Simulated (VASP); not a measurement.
Output of a VASP run:

File OSZICAR:
```
       N       E                     dE             d eps       ncg     rms          rms(c)
DAV:   1     0.731788432798E+02    0.73179E+02   -0.68107E+03  4928   0.135E+03
DAV:   2    -0.174376261499E+02   -0.90616E+02   -0.83588E+02  4704   0.256E+02
DAV:   3    -0.194417859780E+02   -0.20042E+01   -0.19443E+01  5244   0.549E+01
DAV:   4    -0.194672767308E+02   -0.25491E-01   -0.25485E-01  6268   0.501E+00
DAV:   5    -0.194677116128E+02   -0.43488E-03   -0.43487E-03  5448   0.591E-01    0.169E+01
DAV:   6    -0.175349474864E+02    0.19328E+01   -0.14396E+01  4830   0.786E+01    0.983E+00
DAV:   7    -0.183098187798E+02   -0.77487E+00   -0.70086E+00  5384   0.696E+01    0.160E+01
DAV:   8    -0.173083035214E+02    0.10015E+01   -0.46437E+00  5630   0.510E+01    0.460E+00
DAV:   9    -0.172890512817E+02    0.19252E-01   -0.12750E-01  6324   0.639E+00    0.215E+00
DAV:  10    -0.172722474828E+02    0.16804E-01   -0.14423E-02  6896   0.226E+00    0.642E-01
DAV:  11    -0.172721674149E+02    0.80068E-04   -0.17372E-03  6394   0.950E-01    0.220E-01
DAV:  12    -0.172721971873E+02   -0.29772E-04   -0.23961E-04  6652   0.331E-01    0.786E-02
DAV:  13    -0.172722001156E+02   -0.29283E-05   -0.27269E-05  7508   0.131E-01    0.363E-02
DAV:  14    -0.172721966957E+02    0.34199E-05   -0.84694E-06  4320   0.783E-02    0.126E-02
DAV:  15    -0.172721963963E+02    0.29935E-06   -0.24573E-06  3814   0.230E-02
   1 F= -.17272196E+02 E0= -.17272160E+02  d E =-.172722E+02  mag=     4.2562
       N       E                     dE             d eps       ncg     rms          rms(c)
DAV:   1    -0.172731507818E+02   -0.95409E-03   -0.14336E-02  4704   0.232E+00    0.283E-01
DAV:   2    -0.172738729273E+02   -0.72215E-03   -0.12413E-02  5122   0.280E+00    0.600E-01
DAV:   3    -0.172725271148E+02    0.13458E-02   -0.11407E-02  5340   0.301E+00    0.294E-01
DAV:   4    -0.172722126253E+02    0.31449E-03   -0.97989E-04  5956   0.864E-01    0.711E-02
DAV:   5    -0.172722049001E+02    0.77253E-05   -0.46468E-05  5016   0.836E-02    0.267E-02
DAV:   6    -0.172721951688E+02    0.97312E-05   -0.51472E-06  4852   0.444E-02    0.570E-03
DAV:   7    -0.172721952607E+02   -0.91864E-07   -0.16229E-06  3006   0.144E-02
   2 F= -.17272195E+02 E0= -.17272173E+02  d E =0.113564E-05  mag=     4.2505
       N       E                     dE             d eps       ncg     rms          rms(c)
DAV:   1    -0.172724640789E+02   -0.26891E-03   -0.36796E-03  4704   0.118E+00    0.144E-01
DAV:   2    -0.172726515545E+02   -0.18748E-03   -0.32068E-03  5148   0.142E+00    0.309E-01
DAV:   3    -0.172723059446E+02    0.34561E-03   -0.30065E-03  5342   0.154E+00    0.151E-01
DAV:   4    -0.172722210144E+02    0.84930E-04   -0.25424E-04  5894   0.439E-01    0.373E-02
DAV:   5    -0.172722186166E+02    0.23977E-05   -0.12726E-05  4762   0.455E-02    0.143E-02
DAV:   6    -0.172722159311E+02    0.26855E-05   -0.14906E-06  2364   0.244E-02    0.332E-03
DAV:   7    -0.172722159612E+02   -0.30143E-07   -0.61758E-07  2352   0.972E-03
   3 F= -.17272216E+02 E0= -.17272186E+02  d E =-.195649E-04  mag=     4.2534
```

File OUTCAR:
```
------------------------ aborting loop because EDIFF is reached ----------------------------------------
  FORCE on cell =-STRESS in cart. coord.  units (eV):
  Direction    XX          YY          ZZ          XY          YZ          ZX
  --------------------------------------------------------------------------------------
  Total        0.0056337      0.0056337      0.0056337      0.0000000      0.0000000      0.0000000
  in kB        0.4300425      0.4300425      0.4300425      0.0000000      0.0000000      0.0000000
  external PRESSURE =       0.4300425 kB  Pullay stress =       0.0000000 kB
  volume of cell :       20.99
      direct lattice vectors                 reciprocal lattice vectors
     2.758450887 -0.000000000  0.000000000     0.362522315  0.000000000 -0.000000000
    -0.000000000  2.758450887 -0.000000000     0.000000000  0.362522315  0.000000000
     0.000000000 -0.000000000  2.758450887     0.000000000  0.000000000  0.362522315
  FREE ENERGIE OF THE ION-ELECTRON SYSTEM (eV)
  ---------------------------------------------------
  free  energy   TOTEN  =       -17.2722159612 eV

  energy  without entropy=      -17.2721262827  energy(sigma->0) =      -17.27218607

 total charge

# of ion       s       p       d       tot
------------------------------------------
    1        0.507   0.597   6.268   7.372
    2        0.524   0.578   7.314   8.417
--------------------------------------------------
tot          1.031   1.176  13.582  15.789

 magnetization (x)

# of ion       s       p       d       tot
------------------------------------------
    1       -0.007  -0.027   2.551   2.517
    2       -0.004  -0.032   1.726   1.690
--------------------------------------------------
tot         -0.011  -0.059   4.277   4.207

 reached required accuracy - stopping structural energy minimisation
```
(Selected blocks of OUTCAR.)

POSCAR:
```
FeCo
1
    2.7594781671    -0.0000000000     0.0000000000
   -0.0000000000     2.7594781671    -0.0000000000
   -0.0000000000     0.0000000000     2.7594781671
Fe Co
1 1
Direct
  0.0000000000   0.0000000000   0.0000000000
  0.5000000000   0.5000000000   0.5000000000
```

Task: Reconstruct the remaining input files.

Result: This is not unique; one that fits is the input of the run itself, LDA (Ceperley-Alder, Perdew-Zunger), plane waves, VASP's LDA PAW potentials (set 64).

**INCAR**
```
! general
SYSTEM  = FeCo
PREC    = Accurate
ENCUT   = 400
LREAL   = .FALSE.
LASPH   = .TRUE.

! electronic loop
EDIFF   = 1E-6
NELM    = 100
ALGO    = Normal
LMAXMIX = 4

! smearing
ISMEAR  = 1
SIGMA   = 0.1

! spin
ISPIN   = 2

! ions
IBRION  = 2
NSW     = 60
ISIF    = 3
EDIFFG  = -0.01

! output
LWAVE   = .FALSE.
LCHARG  = .FALSE.
LORBIT  = 10
```

**KPOINTS**
```
Regular mesh
0
gamma
  12 12 12
0 0 0
```

POTCAR, in this order: Fe Co (LDA.64 set). Program: vasp_std. The INCAR's line for the spin-polarised start is left out here.

The run has a spin-polarised start.

The structure comes from a computed database's FeCo entry (Pm-3m); how it stands against other phases isn't given here. This run relaxes it. Symmetry was kept, so distortions that lower it aren't found. The start is the result of an earlier pass.
